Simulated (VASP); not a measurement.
Level of theory: PBE GGA, VASP's PBE PAW potentials (set 64) (plane waves; VASP 6.6.1).

A VASP calculation is set up with these files.

File KPOINTS:
```
Regular mesh
0
gamma
6 6 1
```

File POSCAR:
```
SrTiO3 on BaTiO3
1.0
  3.9050000000   0.0000000000   0.0000000000
  0.0000000000   3.9050000000   0.0000000000
  0.0000000000   0.0000000000  29.0575000000
Ti O Ba Sr
4 12 2 2
Cartesian
  1.9525000000   1.9525000000   7.5000022675
  1.9525000000   1.9525000000  11.4999996025
  1.9525000000   1.9525000000  15.6999997100
  1.9525000000   1.9525000000  19.6050080775
  0.0000000000   1.9525000000   7.5000022675
  1.9525000000   0.0000000000   7.5000022675
  0.0000000000   1.9525000000  11.4999996025
  1.9525000000   1.9525000000   9.5000009350
  1.9525000000   0.0000000000  11.4999996025
  1.9525000000   1.9525000000  13.4999982700
  0.0000000000   1.9525000000  15.6999997100
  1.9525000000   0.0000000000  15.6999997100
  0.0000000000   1.9525000000  19.6050080775
  1.9525000000   1.9525000000  17.6524893650
  1.9525000000   0.0000000000  19.6050080775
  1.9525000000   1.9525000000  21.5574977325
  0.0000000000   0.0000000000   9.5000009350
  0.0000000000   0.0000000000  13.4999982700
  0.0000000000   0.0000000000  17.6524893650
  0.0000000000   0.0000000000  21.5574977325
```

### INCAR
```
SYMPREC=1E-4
NELM=100
SIGMA=0.1   ! width (eV)
LREAL=Auto
LWAVE=.TRUE.
IBRION=2   ! conjugate gradients
ISIF=2   ! forces and stress, cell fixed
GGA=PE   ! PBE
LMAXMIX=4   ! l cut-off of mixed one-centre charges
DIPOL=0.5 0.5 0.5
ENCUT=450   ! plane-wave cut-off (eV)
LCHARG=.FALSE.
SYSTEM=SrTiO3 on BaTiO3
ALGO=Normal
LASPH=.TRUE.   ! aspherical one-centre terms
EDIFF=1E-5
ISMEAR=1   ! Methfessel-Paxton
EDIFFG=-0.03   ! ionic stop
LDIPOL=.TRUE.
PREC=Normal
NSW=70   ! most ionic steps
IDIPOL=3
NELMIN=4
```

POTCAR, in this order: Ti O Ba_sv Sr_sv (PBE.64 set). Program: vasp_std.

Output of the run:

OSZICAR:
```
...
DAV:   7    -0.156394376328E+03   -0.37873E-05   -0.66575E-05  1636   0.282E-02
  17 F= -.15639438E+03 E0= -.15639421E+03  d E =-.104880E-02
       N       E                     dE             d eps       ncg     rms          rms(c)
DAV:   1    -0.156394098412E+03    0.27413E-03   -0.47551E-01  1520   0.267E+00    0.153E-01
DAV:   2    -0.156395210253E+03   -0.11118E-02   -0.12740E-02  1708   0.473E-01    0.117E-01
DAV:   3    -0.156395173975E+03    0.36277E-04   -0.76329E-04  2184   0.163E-01    0.811E-02
DAV:   4    -0.156395244079E+03   -0.70104E-04   -0.42331E-04  2048   0.174E-01    0.821E-02
DAV:   5    -0.156395116795E+03    0.12728E-03   -0.27291E-04  2048   0.166E-01    0.435E-02
DAV:   6    -0.156395094349E+03    0.22446E-04   -0.12742E-04  1804   0.615E-02    0.159E-02
DAV:   7    -0.156395096644E+03   -0.22950E-05   -0.66326E-05  1700   0.275E-02
  18 F= -.15639510E+03 E0= -.15639492E+03  d E =-.720316E-03
       N       E                     dE             d eps       ncg     rms          rms(c)
DAV:   1    -0.156394681695E+03    0.41265E-03   -0.26414E-01  1520   0.199E+00    0.115E-01
DAV:   2    -0.156395306059E+03   -0.62436E-03   -0.71081E-03  1708   0.356E-01    0.871E-02
DAV:   3    -0.156395293509E+03    0.12550E-04   -0.46253E-04  2232   0.135E-01    0.639E-02
DAV:   4    -0.156395312826E+03   -0.19317E-04   -0.22401E-04  2048   0.132E-01    0.589E-02
DAV:   5    -0.156395248070E+03    0.64757E-04   -0.14344E-04  2028   0.114E-01    0.304E-02
DAV:   6    -0.156395240222E+03    0.78481E-05   -0.74027E-05  1780   0.423E-02
  19 F= -.15639524E+03 E0= -.15639504E+03  d E =-.863893E-03
       N       E                     dE             d eps       ncg     rms          rms(c)
DAV:   1    -0.156394780145E+03    0.46792E-03   -0.46681E-01  1536   0.262E+00    0.172E-01
DAV:   2    -0.156395717025E+03   -0.93688E-03   -0.14376E-02  1760   0.481E-01    0.137E-01
DAV:   3    -0.156395617325E+03    0.99700E-04   -0.86074E-04  2152   0.127E-01    0.883E-02
DAV:   4    -0.156395709387E+03   -0.92062E-04   -0.60976E-04  2144   0.185E-01    0.961E-02
DAV:   5    -0.156395537450E+03    0.17194E-03   -0.49688E-04  2080   0.174E-01    0.438E-02
DAV:   6    -0.156395527220E+03    0.10230E-04   -0.16279E-04  1992   0.672E-02    0.280E-02
DAV:   7    -0.156395522148E+03    0.50720E-05   -0.58311E-05  1704   0.322E-02
  20 F= -.15639552E+03 E0= -.15639533E+03  d E =-.281927E-03
       N       E                     dE             d eps       ncg     rms          rms(c)
DAV:   1    -0.156395516410E+03    0.10810E-04   -0.22759E-02  1560   0.579E-01    0.353E-02
DAV:   2    -0.156395558128E+03   -0.41718E-04   -0.64241E-04  1800   0.105E-01    0.304E-02
DAV:   3    -0.156395553624E+03    0.45039E-05   -0.40680E-05  1688   0.313E-02    0.216E-02
DAV:   4    -0.156395557409E+03   -0.37849E-05   -0.32317E-05  1576   0.374E-02
  21 F= -.15639556E+03 E0= -.15639540E+03  d E =-.317187E-03
       N       E                     dE             d eps       ncg     rms          rms(c)
DAV:   1    -0.156394796852E+03    0.75677E-03   -0.60028E-01  1528   0.302E+00    0.134E-01
DAV:   2    -0.156396132626E+03   -0.13358E-02   -0.14910E-02  1628   0.502E-01    0.106E-01
DAV:   3    -0.156396097420E+03    0.35206E-04   -0.68661E-04  2272   0.154E-01    0.840E-02
DAV:   4    -0.156396102453E+03   -0.50335E-05   -0.27388E-04  2032   0.140E-01    0.655E-02
DAV:   5    -0.156396006747E+03    0.95706E-04   -0.26267E-04  2044   0.108E-01    0.312E-02
DAV:   6    -0.156396007624E+03   -0.87679E-06   -0.11435E-04  1768   0.412E-02    0.219E-02
DAV:   7    -0.156396003061E+03    0.45631E-05   -0.34270E-05  1352   0.225E-02
  22 F= -.15639600E+03 E0= -.15639584E+03  d E =-.445652E-03
       N       E                     dE             d eps       ncg     rms          rms(c)
DAV:   1    -0.156389432378E+03    0.65752E-02   -0.30263E+00  1528   0.678E+00    0.304E-01
DAV:   2    -0.156396149843E+03   -0.67175E-02   -0.76044E-02  1632   0.112E+00    0.242E-01
DAV:   3    -0.156395917326E+03    0.23252E-03   -0.28664E-03  2272   0.260E-01    0.170E-01
DAV:   4    -0.156395974533E+03   -0.57208E-04   -0.18408E-03  2032   0.307E-01    0.130E-01
DAV:   5    -0.156395557579E+03    0.41695E-03   -0.11176E-03  2120   0.224E-01    0.586E-02
DAV:   6    -0.156395557223E+03    0.35617E-06   -0.38088E-04  1808   0.774E-02    0.371E-02
DAV:   7    -0.156395544104E+03    0.13119E-04   -0.13970E-04  1788   0.509E-02    0.155E-02
DAV:   8    -0.156395546569E+03   -0.24647E-05   -0.21023E-05  1288   0.275E-02
  23 F= -.15639555E+03 E0= -.15639544E+03  d E =0.108397E-04
       N       E                     dE             d eps       ncg     rms          rms(c)
DAV:   1    -0.156393853650E+03    0.16905E-02   -0.11205E+00  1520   0.412E+00    0.184E-01
DAV:   2    -0.156396348669E+03   -0.24950E-02   -0.28028E-02  1632   0.682E-01    0.150E-01
DAV:   3    -0.156396271203E+03    0.77466E-04   -0.10755E-03  2224   0.167E-01    0.106E-01
DAV:   4    -0.156396397861E+03   -0.12666E-03   -0.74662E-04  2032   0.211E-01    0.105E-01
DAV:   5    -0.156396155717E+03    0.24214E-03   -0.50008E-04  2108   0.205E-01    0.545E-02
DAV:   6    -0.156396137914E+03    0.17803E-04   -0.21802E-04  1860   0.723E-02    0.315E-02
DAV:   7    -0.156396132299E+03    0.56154E-05   -0.10021E-04  1624   0.375E-02    0.120E-02
DAV:   8    -0.156396132991E+03   -0.69197E-06   -0.12591E-05  1112   0.227E-02
  24 F= -.15639613E+03 E0= -.15639600E+03  d E =-.575582E-03
       N       E                     dE             d eps       ncg     rms          rms(c)
DAV:   1    -0.156395832762E+03    0.29954E-03   -0.26816E-01  1520   0.199E+00    0.110E-01
DAV:   2    -0.156396376376E+03   -0.54361E-03   -0.67849E-03  1804   0.325E-01    0.709E-02
DAV:   3    -0.156396360068E+03    0.16308E-04   -0.34363E-04  2184   0.785E-02    0.458E-02
DAV:   4    -0.156396374449E+03   -0.14381E-04   -0.16539E-04  2072   0.895E-02    0.493E-02
DAV:   5    -0.156396340225E+03    0.34224E-04   -0.96324E-05  1964   0.988E-02    0.201E-02
DAV:   6    -0.156396328707E+03    0.11518E-04   -0.21289E-05  1248   0.472E-02    0.874E-03
DAV:   7    -0.156396330364E+03   -0.16571E-05   -0.24219E-05  1300   0.175E-02
  25 F= -.15639633E+03 E0= -.15639618E+03  d E =-.197374E-03
       N       E                     dE             d eps       ncg     rms          rms(c)
DAV:   1    -0.156396316878E+03    0.11829E-04   -0.11200E-02  1520   0.408E-01    0.249E-02
DAV:   2    -0.156396340629E+03   -0.23751E-04   -0.29772E-04  1776   0.666E-02    0.142E-02
DAV:   3    -0.156396339768E+03    0.86099E-06   -0.10799E-05  1076   0.153E-02    0.847E-03
DAV:   4    -0.156396339698E+03    0.70237E-07   -0.41261E-06   884   0.133E-02
  26 F= -.15639634E+03 E0= -.15639618E+03  d E =-.206707E-03
       N       E                     dE             d eps       ncg     rms          rms(c)
DAV:   1    -0.156396245506E+03    0.94262E-04   -0.44440E-02  1520   0.812E-01    0.462E-02
DAV:   2    -0.156396336553E+03   -0.91048E-04   -0.11257E-03  1828   0.139E-01    0.313E-02
DAV:   3    -0.156396338972E+03   -0.24190E-05   -0.99585E-05  2200   0.573E-02    0.246E-02
DAV:   4    -0.156396331924E+03    0.70486E-05   -0.28684E-05  1504   0.497E-02
  27 F= -.15639633E+03 E0= -.15639615E+03  d E =-.198933E-03
       N       E                     dE             d eps       ncg     rms          rms(c)
DAV:   1    -0.156396325824E+03    0.13149E-04   -0.72636E-02  1520   0.994E-01    0.637E-02
DAV:   2    -0.156396517729E+03   -0.19191E-03   -0.21387E-03  1800   0.234E-01    0.746E-02
DAV:   3    -0.156396478041E+03    0.39688E-04   -0.22712E-04  2228   0.107E-01    0.486E-02
DAV:   4    -0.156396484789E+03   -0.67483E-05   -0.55399E-05  1704   0.692E-02
  28 F= -.15639648E+03 E0= -.15639623E+03  d E =-.152866E-03
```

### OUTCAR
```
------------------------ aborting loop because EDIFF is reached ----------------------------------------
  FORCE on cell =-STRESS in cart. coord.  units (eV):
  Direction    XX          YY          ZZ          XY          YZ          ZX
  --------------------------------------------------------------------------------------
  Total        7.6397385      7.6397385     -1.8561919      0.0000000      0.0000000      0.0000000
  in kB       27.6241391     27.6241391     -6.7117092      0.0000000      0.0000000      0.0000000
  external PRESSURE =      16.1788563 kB  Pullay stress =       0.0000000 kB
  volume of cell :      443.10
      direct lattice vectors                 reciprocal lattice vectors
     3.905000000  0.000000000  0.000000000     0.256081946  0.000000000  0.000000000
     0.000000000  3.905000000  0.000000000     0.000000000  0.256081946  0.000000000
     0.000000000  0.000000000 29.057500000     0.000000000  0.000000000  0.034414523
 POSITION                                       TOTAL-FORCE (eV/Angst)
 -----------------------------------------------------------------------------------
      1.95250      1.95250      7.51306        -0.000000     -0.000000     -0.011899
      1.95250      1.95250     11.55275         0.000000     -0.000000      0.004959
      1.95250      1.95250     15.69032        -0.000000     -0.000000      0.004394
      1.95250      1.95250     19.71272        -0.000000     -0.000000     -0.010186
      0.00000      1.95250      7.37353        -0.000000      0.000000      0.003628
      1.95250      0.00000      7.37353        -0.000000     -0.000000      0.003628
      0.00000      1.95250     11.52945         0.000000      0.000000      0.004180
      1.95250      1.95250      9.44635        -0.000000     -0.000000     -0.028665
      1.95250      0.00000     11.52945        -0.000000     -0.000000      0.004180
      1.95250      1.95250     13.58763        -0.000000      0.000000      0.000120
      0.00000      1.95250     15.70248        -0.000000     -0.000000     -0.012612
      1.95250      0.00000     15.70248        -0.000000     -0.000000     -0.012612
      0.00000      1.95250     19.66751        -0.000000     -0.000000     -0.003659
      1.95250      1.95250     17.65736        -0.000000     -0.000000     -0.002964
      1.95250      0.00000     19.66751        -0.000000     -0.000000     -0.003659
      1.95250      1.95250     21.65476         0.000000      0.000000      0.010519
      0.00000      0.00000      9.36118        -0.000000     -0.000000      0.002371
      0.00000      0.00000     13.57660        -0.000000     -0.000000      0.028461
      0.00000      0.00000     17.60369        -0.000000     -0.000000      0.008062
      0.00000      0.00000     21.43266        -0.000000     -0.000000      0.011754
 -----------------------------------------------------------------------------------
    total drift:                                0.000000      0.000000     -0.024438
  FREE ENERGIE OF THE ION-ELECTRON SYSTEM (eV)
  ---------------------------------------------------
  free  energy   TOTEN  =      -156.3964847895 eV

  energy  without entropy=     -156.3957286490  energy(sigma->0) =     -156.39623274

 reached required accuracy - stopping structural energy minimisation
```
(Selected blocks of OUTCAR.)

File CONTCAR:
```
SrTiO3 on BaTiO3
   1.00000000000000
     3.9049999999999998    0.0000000000000000    0.0000000000000000
     0.0000000000000000    3.9049999999999998    0.0000000000000000
     0.0000000000000000    0.0000000000000000   29.0575000000000010
  Ti              O               Ba              Sr
     4    12     2     2
Direct
     0.5000000000000000    0.5000000000000000    0.2585582125976505
     0.5000000000000000    0.5000000000000000    0.3975823700940290
     0.5000000000000000    0.5000000000000000    0.5399749510668503
     0.5000000000000000    0.5000000000000000    0.6784037423142559
     0.0000000000000000    0.5000000000000000    0.2537566095448072
     0.5000000000000000    0.0000000000000000    0.2537566095448072
     0.0000000000000000    0.5000000000000000    0.3967805154237651
     0.5000000000000000    0.5000000000000000    0.3250915523532486
     0.5000000000000000    0.0000000000000000    0.3967805154237651
     0.5000000000000000    0.5000000000000000    0.4676116483524283
     0.0000000000000000    0.5000000000000000    0.5403933328724518
     0.5000000000000000    0.0000000000000000    0.5403933328724518
     0.0000000000000000    0.5000000000000000    0.6768478483207674
     0.5000000000000000    0.5000000000000000    0.6076696625427995
     0.5000000000000000    0.0000000000000000    0.6768478483207674
     0.5000000000000000    0.5000000000000000    0.7452382628337538
     0.0000000000000000    0.0000000000000000    0.3221605334658707
     0.0000000000000000    0.0000000000000000    0.4672322867820834
     0.0000000000000000    0.0000000000000000    0.6058224726908911
     0.0000000000000000    0.0000000000000000    0.7375946925825566
```

At this cut-off the stress carries a Pulay error, which pulls relaxed volumes low.

The cell is a stack of two materials on one in-plane lattice.
